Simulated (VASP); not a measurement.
Output of a VASP run:

**OUTCAR**
```
 ion  position               nearest neighbor table
   1  0.000  0.000  0.000-   2 2.68   3 2.68   3 2.68   2 2.68   3 2.68   2 2.68
   2  0.333  0.667  0.255-   1 2.68   1 2.68   1 2.68
   3  0.667  0.333  0.745-   1 2.68   1 2.68   1 2.68
  LATTYP: Found a hexagonal cell.
 ALAT       =     3.7700001972
 C/A-ratio  =     1.6286471297
 Subroutine PRICEL returns:
 Original cell was already a primitive cell.
 Subroutine GETGRP returns: Found 12 space group operations
The static configuration has the point symmetry D_3d.
The dynamic configuration has the point symmetry D_3d.
 Subroutine INISYM returns: Found 12 space group operations
 Subroutine IBZKPT returns following result:
 Found     28 irreducible k-points:

 Following reciprocal coordinates:
            Coordinates               Weight
  0.000000  0.000000  0.000000      1.000000
  0.142857  0.000000  0.000000      6.000000
  0.285714  0.000000  0.000000      6.000000
  0.428571  0.000000  0.000000      6.000000
  0.142857  0.142857  0.000000      6.000000
  0.285714  0.142857  0.000000     12.000000
  0.428571  0.142857  0.000000      6.000000
  0.285714  0.285714  0.000000      6.000000
  0.000000  0.000000  0.250000      2.000000
  0.142857  0.000000  0.250000      6.000000
  0.000000  0.142857  0.250000      6.000000
  0.285714  0.000000  0.250000      6.000000
  0.000000  0.285714  0.250000      6.000000
  0.428571  0.000000  0.250000      6.000000
  0.000000  0.428571  0.250000      6.000000
  0.142857  0.142857  0.250000     12.000000
  0.285714  0.142857  0.250000     12.000000
 -0.142857  0.428571  0.250000     12.000000
  0.428571  0.142857  0.250000     12.000000
  0.285714  0.285714  0.250000     12.000000
  0.000000  0.000000  0.500000      1.000000
  0.142857  0.000000  0.500000      6.000000
  0.285714  0.000000  0.500000      6.000000
  0.428571  0.000000  0.500000      6.000000
  0.142857  0.142857  0.500000      6.000000
  0.285714  0.142857  0.500000     12.000000
  0.428571  0.142857  0.500000      6.000000
  0.285714  0.285714  0.500000      6.000000
   k-points           NKPTS =     28   k-points in BZ     NKDIM =     28   number of bands    NBANDS=     16
   number of dos      NEDOS =    301   number of ions     NIONS =      3
   total plane-waves  NPLWV =  31360
   dimension x,y,z NGX =    28 NGY =   28 NGZ =   40
   dimension x,y,z NGXF=    56 NGYF=   56 NGZF=   80
   ions per type =               1   2
   PREC   = accura    normal or accurate (medium, high low for compatibility)
   ISTART =      0    job   : 0-new  1-cont  2-samecut
   ICHARG =      2    charge: 1-file 2-atom 10-const
   ISPIN  =      1    spin polarized calculation?
   LNONCOLLINEAR =      F non collinear calculations
   LSORBIT =      F    spin-orbit coupling
   INIWAV =      1    electr: 0-lowe 1-rand  2-diag
   ENCUT  =  400.0 eV  29.40 Ry    5.42 a.u.   6.15  6.15 10.01*2*pi/ulx,y,z
   NELM   =    100;   NELMIN=  2; NELMDL= -5     # of ELM steps
   EDIFF  = 0.1E-05   stopping-criterion for ELM
   LREAL  =      F    real-space projection
   NLSPLINE    = F    spline interpolate recip. space projectors
   LMAXMIX     =    4 max onsite mixed and CHGCAR
   VOSKOWN=      0    Vosko Wilk Nusair interpolation
   EDIFFG = 0.1E-04   stopping-criterion for IOM
   NSW    =      0    number of steps for IOM
   NBLOCK =      1;   KBLOCK =      1    inner block; outer block
   IBRION =     -1    ionic relax: 0-MD 1-quasi-New 2-CG
   NFREE  =      0    steps in history (QN), initial steepest desc. (CG)
   ISIF   =      2    stress and relaxation
   ISYM   =      2    0-nonsym 1-usesym 2-fastsym
   TEIN   =    0.0    initial temperature
   TEBEG  =    0.0;   TEEND  =   0.0 temperature during run
   SMASS  =  -3.00    Nose mass-parameter (am)
   PSTRESS=    0.0 pullay stress
   NELECT =      23.9800    total number of electrons
   EFERMI =   0.00;   METHOD = LEGACY
   ISMEAR =     0;   SIGMA  =   0.05  broadening in eV -4-tet -1-fermi 0-gaus
...
```

OSZICAR:
```
       N       E                     dE             d eps       ncg     rms          rms(c)
DAV:   1     0.148005346685E+03    0.14801E+03   -0.98122E+03   896   0.107E+03
DAV:   2    -0.134320921253E+02   -0.16144E+03   -0.16022E+03  1200   0.278E+02
DAV:   3    -0.210863813462E+02   -0.76543E+01   -0.76388E+01  1584   0.566E+01
DAV:   4    -0.211981517717E+02   -0.11177E+00   -0.11174E+00  1200   0.649E+00
DAV:   5    -0.212000434980E+02   -0.18917E-02   -0.18917E-02  1408   0.678E-01    0.139E+01
DAV:   6    -0.196957087760E+02    0.15043E+01   -0.72307E+00  1072   0.142E+01    0.569E+00
DAV:   7    -0.196384539441E+02    0.57255E-01   -0.48223E-01  1160   0.414E+00    0.262E+00
DAV:   8    -0.196383617249E+02    0.92219E-04   -0.88503E-02  1304   0.187E+00    0.531E-01
DAV:   9    -0.196395744323E+02   -0.12127E-02   -0.88620E-03  1144   0.731E-01    0.217E-01
DAV:  10    -0.196398298768E+02   -0.25544E-03   -0.88415E-04  1464   0.245E-01    0.747E-02
DAV:  11    -0.196398160692E+02    0.13808E-04   -0.36262E-05  1096   0.442E-02    0.241E-02
DAV:  12    -0.196398287665E+02   -0.12697E-04   -0.29146E-05  1096   0.362E-02    0.743E-03
DAV:  13    -0.196398298607E+02   -0.10942E-05   -0.12861E-06  1088   0.727E-03    0.255E-03
DAV:  14    -0.196398299908E+02   -0.13018E-06   -0.58644E-07   712   0.501E-03
   1 F= -.19639830E+02 E0= -.19639611E+02  d E =-.437654E-03
```

File OUTCAR:
```
------------------------ aborting loop because EDIFF is reached ----------------------------------------
  FORCE on cell =-STRESS in cart. coord.  units (eV):
  Direction    XX          YY          ZZ          XY          YZ          ZX
  --------------------------------------------------------------------------------------
  Total        0.8769225      0.8769227      1.2566710      0.0000000      0.0000000      0.0000000
  in kB       18.5904578     18.5904604     26.6409945      0.0000000      0.0000000      0.0000000
  external PRESSURE =      21.2739709 kB  Pullay stress =       0.0000000 kB
  volume of cell :       75.58
      direct lattice vectors                 reciprocal lattice vectors
     1.885000000 -3.264916000  0.000000000     0.265251989 -0.153143297  0.000000000
     1.885000000  3.264916000  0.000000000     0.265251989  0.153143297  0.000000000
     0.000000000  0.000000000  6.140000000     0.000000000  0.000000000  0.162866450
  FREE ENERGIE OF THE ION-ELECTRON SYSTEM (eV)
  ---------------------------------------------------
  free  energy   TOTEN  =       -19.6398299908 eV

  energy  without entropy=      -19.6393923371  energy(sigma->0) =      -19.63961116
```
(Selected blocks of OUTCAR.)

### POSCAR
```
ZrSe2
1
    1.8850000000    -3.2649160000     0.0000000000
    1.8850000000     3.2649160000     0.0000000000
    0.0000000000     0.0000000000     6.1400000000
Zr Se
1 2
Direct
  0.0000000000   0.0000000000   0.0000000000
  0.3333330000   0.6666670000   0.2550000000
  0.6666670000   0.3333330000   0.7450000000
```

**Question.** Reconstruct the remaining input files.

**Answer.** Several could match; the one computed here: the input of the run itself, PBE GGA, plane waves, VASP's PBE PAW potentials (set 64).

### INCAR
```
NELM  =  100
PREC  =  Accurate
ALGO  =  Normal
GGA  =  PE
LCHARG  =  .FALSE.
LMAXMIX  =  4   ! l cut-off of mixed one-centre charges
ENCUT  =  400
SIGMA  =  0.05
LWAVE  =  .FALSE.
NELECT  =  23.98
ISIF  =  2
ISMEAR  =  0   ! Gaussian
EDIFF  =  1E-6   ! SCF stop (eV)
SYSTEM  =  ZrSe2
LREAL  =  .FALSE.   ! projection in real space or not
LASPH  =  .TRUE.
```

**KPOINTS**
```
Automatic mesh
0
Gamma
7 7 4
0 0 0
```

POTCAR, in this order: Zr_sv Se (PBE.64 set). Program: vasp_std.

The cell is charged, with a uniform compensating background.

The compound is ZrSe2 in the 1T layered structure. The cell was not relaxed at this level. The run is one of a series of settings (NELECT = 23.98 against the base run), some of them coarse on purpose.
